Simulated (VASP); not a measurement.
Given:

```
Rh
1.0
    0.00000     1.88737     1.88737
    1.88737     0.00000     1.88737
    1.88737     1.88737     0.00000
Rh
1
Direct
  0.00000   0.00000   0.00000
```

These are PBEsol GGA, VASP's PBE PAW potentials (set 64) (plane waves; VASP) values and carry that method's errors. Settings: 480 eV cut-off, 16×16×16 Γ-centred mesh, first-order Methfessel-Paxton smearing of 0.10 eV, potentials Rh_pv.

Stress in GPa, positive for a compressed cell; the cube axes lie along x, y and z, and the ions stay on their sites.

| strain | σxx | σyy | σzz |
|---|---|---|---|
| none | 1.23 | 1.23 | 1.23 |
| εxx = +1.0 % | -3.35 | -0.85 | -0.85 |
| εxx = +2.0 %, εyy = +2.0 %, εzz = +2.0 % | -14.17 | -14.17 | -14.17 |
| εxx = -1.5 % | 8.72 | 4.69 | 4.69 |
| εzz = +0.5 % | 0.17 | 0.17 | -1.10 |

Task: Fit C11 and C12 to these rows, and predict the stress for εxx = -4.0 %, εyy = -4.0 %, εzz = -4.0 %.

Result: Least squares on Δσ_i = −C11 ε_i − C12 (ε_j + ε_k) over all components shown gives C11 = 436 GPa and C12 = 174 GPa, and so σxx, σyy, σzz = 32.60, 32.60, 32.60 GPa. The run gave 51.59, 51.59, 51.59 GPa; the difference is mostly non-linear, as the crystal stiffens on compression. The 2.0 % expansion along all axes weighs most in the fit and pulls both constants below what the uniaxial rows alone give, so they are not the elastic constants of Rh at small strain.

Left out are shears, moved atoms, failed runs and, from the fit, strains over 2.5 %.

The compound is Rh in the fcc structure.
